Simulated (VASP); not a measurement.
# Pb in VASP: single point with PBE

Aim: the single point of Pb with PBE.

Program: VASP 6.6.1. These are calculated values, not measurements. Logs are shortened: lines on timing, memory, paths and dates and some standing lists are left out, and cuts for length are marked.

### 1 The cell of the first run

The cell holds a slab with vacuum, 14 atoms: a = 14.850 Å, b = 3.500 Å, c = 24.000 Å, α = 90.00°, β = 90.00°, γ = 90.00°.

### 2 Single point, PBE

The input, INCAR:

```
SYSTEM = Pb
ALGO = Normal ; DIPOL = 0.5 0.5 0.489
EDIFF = 1E-6 ; ENCUT = 520
GGA = PE ; IDIPOL = 3
ISIF = 2 ; ISMEAR = -1
KPAR = 8 ; LASPH = .TRUE.
LCHARG = .FALSE. ; LDIPOL = .TRUE.
LREAL = .FALSE. ; LWAVE = .FALSE.
NBANDS = 111 ; NELM = 80
PREC = Accurate ; SIGMA = 0.05
```

The input, KPOINTS:

```
k-points
0
G
  4 18 1
  0 0 0
```

The input, POSCAR:

```
Pb
1.0
   14.8500000000      0.0000000000      0.0000000000
    0.0000000000      3.5001785669      0.0000000000
    0.0000000000      0.0000000000     24.0003571337
Pb
14
Direct
    0.0000000017      0.0000000000      0.3541613965
    0.3333333317      0.0000000000      0.3541613965
    0.6666666667      0.0000000000      0.3541613965
    0.1666666667      0.5000000000      0.4270806983
    0.5000000017      0.5000000000      0.4270806983
    0.8333333317      0.5000000000      0.4270806983
   -0.0002350662      0.0000000000      0.5007898342
    0.3335683995      0.0000000000      0.5007898342
    0.6666666667      0.0000000000      0.4994433573
    0.1666666667      0.5000000000      0.5788992887
    0.4977977857      0.5000000000      0.5730590273
    0.8355355476      0.5000000000      0.5730590273
   -0.0039870964      0.0000000000      0.6412679524
    0.3373204298      0.0000000000      0.6412679524
```

Potentials or basis: VASP PAW PBE potentials, release 64 (Pb_d).

Command:

```bash
$ cat potpaw_PBE.64/Pb_d/POTCAR > POTCAR
$ mpirun -np 8 vasp_std > vasp.out
```

OUTCAR:

```text
SYSTEM = Pb
   EDIFF = 1E-6
   ENCUT = 520
   GGA = PE
   ISIF = 2
   ISMEAR = -1
   LASPH = .TRUE.
   LREAL = .FALSE.
   NELM = 80
   PREC = Accurate

 ion  position               nearest neighbor table
   1  0.000  0.000  0.354-   4 3.50   4 3.50   6 3.50   6 3.50   7 3.52
   2  0.333  0.000  0.354-   4 3.50   4 3.50   5 3.50   5 3.50   8 3.52
   3  0.667  0.000  0.354-   9 3.49   6 3.50   6 3.50   5 3.50   5 3.50
   4  0.167  0.500  0.427-   2 3.50   2 3.50   1 3.50   1 3.50   8 3.51   8 3.51   7 3.51   7 3.51
                            10 3.64
   5  0.500  0.500  0.427-   9 3.49   9 3.49   3 3.50   3 3.50   2 3.50   2 3.50  11 3.50   8 3.51
                             8 3.51
   6  0.833  0.500  0.427-   9 3.49   9 3.49   3 3.50   3 3.50   1 3.50   1 3.50  12 3.50   7 3.51
                             7 3.51
   7  1.000  0.000  0.501-  13 3.37  12 3.47  12 3.47   6 3.51   6 3.51   4 3.51   4 3.51   1 3.52
                            10 3.57  10 3.57
   8  0.334  0.000  0.501-  14 3.37  11 3.47  11 3.47   5 3.51   5 3.51   4 3.51   4 3.51   2 3.52
                            10 3.57  10 3.57
   9  0.667  0.000  0.499-   3 3.49   6 3.49   6 3.49   5 3.49   5 3.49  12 3.53  12 3.53  11 3.53
                            11 3.53
  10  0.167  0.500  0.579-  14 3.42  14 3.42  13 3.42  13 3.42   8 3.57   8 3.57   7 3.57   7 3.57
                             4 3.64
  11  0.498  0.500  0.573-  14 3.38  14 3.38   8 3.47   8 3.47   5 3.50   9 3.53   9 3.53
  12  0.836  0.500  0.573-  13 3.38  13 3.38   7 3.47   7 3.47   6 3.50   9 3.53   9 3.53
  13  0.996  0.000  0.641-   7 3.37  12 3.38  12 3.38  10 3.42  10 3.42
  14  0.337  0.000  0.641-   8 3.37  11 3.38  11 3.38  10 3.42  10 3.42

  LATTYP: Found a simple orthorhombic cell.
 ALAT       =     3.5001785669
 B/A-ratio  =     4.2426406871
 C/A-ratio  =     6.8568950626

  Lattice vectors:

 A1 = (   0.0000000000,  -3.5001785669,   0.0000000000)
 A2 = (  14.8500000000,   0.0000000000,   0.0000000000)
 A3 = (   0.0000000000,   0.0000000000,  24.0003571337)

Analysis of symmetry for initial positions (statically):
=====================================================================
 Subroutine PRICEL returns:
 Original cell was already a primitive cell.

 Routine SETGRP: Setting up the symmetry group for a
 simple orthorhombic supercell.

 Subroutine GETGRP returns: Found  4 space group operations
 (whereof  2 operations were pure point group operations)
 out of a pool of  8 trial point group operations.

The static configuration has the point symmetry C_1h.
 The point group associated with its full space group is C_2v.

Analysis of symmetry for dynamics (positions and initial velocities):
=====================================================================
 Subroutine PRICEL returns:
 Original cell was already a primitive cell.

 Routine SETGRP: Setting up the symmetry group for a
 simple orthorhombic supercell.

 Subroutine GETGRP returns: Found  4 space group operations
 (whereof  2 operations were pure point group operations)
 out of a pool of  8 trial point group operations.

The dynamic configuration has the point symmetry C_1h.
 The point group associated with its full space group is C_2v.

 Subroutine INISYM returns: Found  4 space group operations
 (whereof  2 operations are pure point group operations),
 and found     1 'primitive' translations

----------------------------------------------------------------------------------------

                                     Primitive cell

  volume of cell :    1247.4822

  direct lattice vectors                    reciprocal lattice vectors
    14.850000000  0.000000000  0.000000000     0.067340067  0.000000000  0.000000000
     0.000000000  3.500178567  0.000000000     0.000000000  0.285699710  0.000000000
     0.000000000  0.000000000 24.000357134     0.000000000  0.000000000  0.041666047

  length of vectors
    14.850000000  3.500178567 24.000357134     0.067340067  0.285699710  0.041666047

  position of ions in fractional coordinates (direct lattice)
     0.000000002  0.000000000  0.354161396
     0.333333332  0.000000000  0.354161396
     0.666666667  0.000000000  0.354161396
     0.166666667  0.500000000  0.427080698
     0.500000002  0.500000000  0.427080698
     0.833333332  0.500000000  0.427080698
     0.999764934  0.000000000  0.500789834
     0.333568400  0.000000000  0.500789834
     0.666666667  0.000000000  0.499443357
     0.166666667  0.500000000  0.578899289
     0.497797786  0.500000000  0.573059027
     0.835535548  0.500000000  0.573059027
     0.996012904  0.000000000  0.641267952
     0.337320430  0.000000000  0.641267952

  ion indices of the primitive-cell ions
   primitive index   ion index
                 1           1
                 2           2
                 3           3
                 4           4
                 5           5
                 6           6
                 7           7
                 8           8
                 9           9
                10          10
                11          11
                12          12
                13          13
                14          14

----------------------------------------------------------------------------------------

 KPOINTS: k-points

Automatic generation of k-mesh.
 Grid dimensions read from file:
 generate k-points for:    4   18    1

 Generating k-lattice:

  Cartesian coordinates                     Fractional coordinates (reciprocal lattice)
     0.016835017  0.000000000  0.000000000     0.250000000  0.000000000  0.000000000
     0.000000000  0.015872206  0.000000000     0.000000000  0.055555556  0.000000000
     0.000000000  0.000000000  0.041666047     0.000000000  0.000000000  1.000000000

  Length of vectors
     0.016835017  0.015872206  0.041666047

  Shift w.r.t. Gamma in fractional coordinates (k-lattice)
     0.000000000  0.000000000  0.000000000

 Subroutine IBZKPT returns following result:
 ===========================================

 Found     30 irreducible k-points:

 Following reciprocal coordinates:
            Coordinates               Weight
  0.000000  0.000000  0.000000      1.000000
  0.250000  0.000000  0.000000      2.000000
  0.500000  0.000000  0.000000      1.000000
  0.000000  0.055556  0.000000      2.000000
  0.250000  0.055556  0.000000      4.000000
  0.500000  0.055556  0.000000      2.000000
[... 16 lines left out ...]
  0.250000  0.388889  0.000000      4.000000
  0.500000  0.388889  0.000000      2.000000
 [... further k-points ...]
   k-points           NKPTS =     30   k-points in BZ     NKDIM =     30   number of bands    NBANDS=    111
   number of dos      NEDOS =    301   number of ions     NIONS =     14
   total plane-waves  NPLWV = 564480
   dimension x,y,z NGX =   112 NGY =   28 NGZ =  180
   dimension x,y,z NGXF=   224 NGYF=   56 NGZF=  360
   ions per type =              14
   NGX,Y,Z   is equivalent  to a cutoff of  12.54, 13.30, 12.47 a.u.
   NGXF,Y,Z  is equivalent  to a cutoff of  25.08, 26.60, 24.94 a.u.
 SYSTEM =  Pb
   PREC   = accura    normal or accurate (medium, high low for compatibility)
   ISTART =      0    job   : 0-new  1-cont  2-samecut
   ICHARG =      2    charge: 1-file 2-atom 10-const
   ISPIN  =      1    spin polarized calculation?
   LNONCOLLINEAR =      F non collinear calculations
   LSORBIT =      F    spin-orbit coupling
   LASPH  =      T    aspherical Exc in radial PAW
   ENCUT  =  520.0 eV  38.22 Ry    6.18 a.u.  27.61  6.51 44.62*2*pi/ulx,y,z
   NELM   =     80;   NELMIN=  2; NELMDL= -5     # of ELM steps
   EDIFF  = 0.1E-05   stopping-criterion for ELM
   LREAL  =      F    real-space projection
   EDIFFG = 0.1E-04   stopping-criterion for IOM
   NSW    =      0    number of steps for IOM
   IBRION =     -1    ionic relax: 0-MD 1-quasi-New 2-CG
   NFREE  =      0    steps in history (QN), initial steepest desc. (CG)
   ISIF   =      2    stress and relaxation
   ISYM   =      2    0-nonsym 1-usesym 2-fastsym
   POTIM  = 0.5000    time-step for ionic-motion
   TEBEG  =    0.0;   TEEND  =   0.0 temperature during run
   PSTRESS=    0.0 pullay stress
   NELECT =     196.0000    total number of electrons
   NUPDOWN=      -1.0000    fix difference up-down
   EMIN   =  10.00;   EMAX   =-10.00  energy-range for DOS
   EFERMI =   0.00;   METHOD = LEGACY
   ISMEAR =    -1;   SIGMA  =   0.05  broadening in eV -4-tet -1-fermi 0-gaus
   EFERMI_NEDOS =   21; number of points for ismear=-14 and -15
   IALGO  =     38    algorithm
   IMIX   =      4    mixing-type and parameters
     AMIX     =   0.40;   BMIX     =  1.00
     AMIX_MAG =   1.60;   BMIX_MAG =  1.00
  volume/ion in A,a.u.               =      89.11       601.32
  Fermi-wavevector in a.u.,A,eV,Ry     =   0.883382  1.669351 10.617503  0.780364
  Thomas-Fermi vector in A             =   2.004141
   LORBIT       =      0    0 simple, 1 ext, 2 COOP (PROOUT), +10 PAW based schemes
   GGA     = PE    functional components
   LHFCALC =     F    Hartree Fock is set to
   AEXX    =    0.0000 exact exchange contribution
   IVDW    =     0    specifies the selected vdW correction
   LEPSILON=     F    determine dielectric tensor
   LRPA    =     F    only Hartree local field effects (RPA)
 non-spin polarized calculation
  energy-cutoff  :      520.00
  volume of cell :     1247.48
 maximum number of plane-waves:     33707
 NGX is ok and might be reduce to   112
   NGX = 55   NGY = 13   NGZ = 89

 dipolmoment           0.000000      0.000000     -0.151668 electrons x Angstroem

 number of electron     195.9999997 magnetization

 dipolmoment           0.000000      0.000000      0.023381 electrons x Angstroem

 Free energy of the ion-electron system (eV)
  ---------------------------------------------------
  ext. energy  EPLUGINS =         0.00000000
  ---------------------------------------------------
  free energy    TOTEN  =       -47.70879578 eV

  energy without entropy =      -47.63146764  energy(sigma->0) =      -47.67013171

 E-fermi :   0.0810     XC(G=0):  -4.1854

 val. band max:        0.0798600160   @ k =   0.0000   0.1111   0.0000
 cond. band min:       0.0824176451   @ k =   0.0000   0.3333   0.0000
 fundamental gap:      0.0025576292
 Fermi energy:         0.0810089576

 k-point     1 :       0.0000    0.0000    0.0000
  band No.  band energies     occupation
      1     -17.1202      2.00000
      2     -17.1107      2.00000
      3     -17.0878      2.00000
      4     -17.0727      2.00000
      5     -17.0679      2.00000
      6     -17.0431      2.00000
[... 102 lines left out ...]
    109       3.3759      0.00000
    110       3.4443      0.00000

 k-point     2 :       0.2500    0.0000    0.0000
  band No.  band energies     occupation
      1     -17.1192      2.00000
      2     -17.1119      2.00000
      3     -17.0871      2.00000
      4     -17.0752      2.00000
      5     -17.0656      2.00000
      6     -17.0418      2.00000
[... 2478 lines left out ...]
 k-point    24 :       0.5000    0.3889    0.0000
  band No.  band energies     occupation
      1     -17.0803      2.00000
      2     -17.0758      2.00000
      3     -17.0732      2.00000
      4     -17.0611      2.00000
      5     -17.0402      2.00000
      6     -17.0361      2.00000
[... 102 lines left out ...]
    109       1.9203      0.00000
    110       1.9841      0.00000

 [... further k-points ...]

 [bands above 110 left out]

------------------------ aborting loop because EDIFF is reached ----------------------------------------

 vacuum level on the upper side and lower side of the slab       (xc-potential included)        -0.030        -0.103

  FORCE on cell =-STRESS in cart. coord.  units (eV):
  Direction    XX          YY          ZZ          XY          YZ          ZX
  --------------------------------------------------------------------------------------
  -------------------------------------------------------------------------------------
  Total       -0.4423373     -0.6059623     -2.0296907      0.0000000      0.0000000      0.0000000
  in kB       -0.5681066     -0.7782549     -2.6067902      0.0000000      0.0000000      0.0000000
  external PRESSURE =      -1.3177172 kB  Pullay stress =       0.0000000 kB

 VOLUME and BASIS-vectors are now :
 -----------------------------------------------------------------------------
  energy-cutoff  :      520.00
  volume of cell :     1247.48
      direct lattice vectors                 reciprocal lattice vectors
    14.850000000  0.000000000  0.000000000     0.067340067  0.000000000  0.000000000
     0.000000000  3.500178567  0.000000000     0.000000000  0.285699710  0.000000000
     0.000000000  0.000000000 24.000357134     0.000000000  0.000000000  0.041666047

 POSITION                                       TOTAL-FORCE (eV/Angst)
 -----------------------------------------------------------------------------------
      0.00000      0.00000      8.50000        -0.047368      0.000000      0.295436
      4.95000      0.00000      8.50000         0.047368      0.000000      0.295436
      9.90000      0.00000      8.50000         0.000000      0.000000      0.362530
      2.47500      1.75009     10.25009         0.000000      0.000000     -0.251733
      7.42500      1.75009     10.25009         0.005741      0.000000     -0.306327
     12.37500      1.75009     10.25009        -0.005741      0.000000     -0.306327
     14.84651      0.00000     12.01913         0.032737      0.000000     -0.026244
      4.95349      0.00000     12.01913        -0.032737      0.000000     -0.026244
      9.90000      0.00000     11.98682         0.000000      0.000000     -0.033045
      2.47500      1.75009     13.89379         0.000000      0.000000      0.058503
      7.39230      1.75009     13.75362         0.021187      0.000000     -0.033029
     12.40770      1.75009     13.75362        -0.021187      0.000000     -0.033029
     14.79079      0.00000     15.39066         0.031357      0.000000      0.002036
      5.00921      0.00000     15.39066        -0.031357      0.000000      0.002036
 -----------------------------------------------------------------------------------
    total drift:                               -0.000064      0.000000      0.000077

  FREE ENERGIE OF THE ION-ELECTRON SYSTEM (eV)
  ---------------------------------------------------
  free  energy   TOTEN  =       -47.7087957755 eV

  energy  without entropy=      -47.6314676446  energy(sigma->0) =      -47.67013171

 vacuum level on the upper side and lower side of the slab         3.704         3.628
```

Run time: 36 min. Hardware: 8 MPI ranks of Intel Xeon Platinum 8488C (Sapphire Rapids), shared host; peak memory 2.8 GiB.

Results:

- Free energy: -47.7088 eV
- Largest force: 0.363 eV/Å
- Band gap on the k mesh: zero (bands 98 and 99 overlap by 1.55 eV)

Forces on the atoms (eV/Å):
```
Pb  -0.047  0.000  0.295
Pb   0.047  0.000  0.295
Pb   0.000  0.000  0.363
Pb   0.000  0.000 -0.252
Pb   0.006  0.000 -0.306
Pb  -0.006  0.000 -0.306
Pb   0.033  0.000 -0.026
Pb  -0.033  0.000 -0.026
Pb   0.000  0.000 -0.033
Pb   0.000  0.000  0.059
Pb   0.021  0.000 -0.033
Pb  -0.021  0.000 -0.033
Pb   0.031  0.000  0.002
Pb  -0.031  0.000  0.002
```

Caveat: spin-orbit coupling is left out, which moves the levels of the heavy elements.
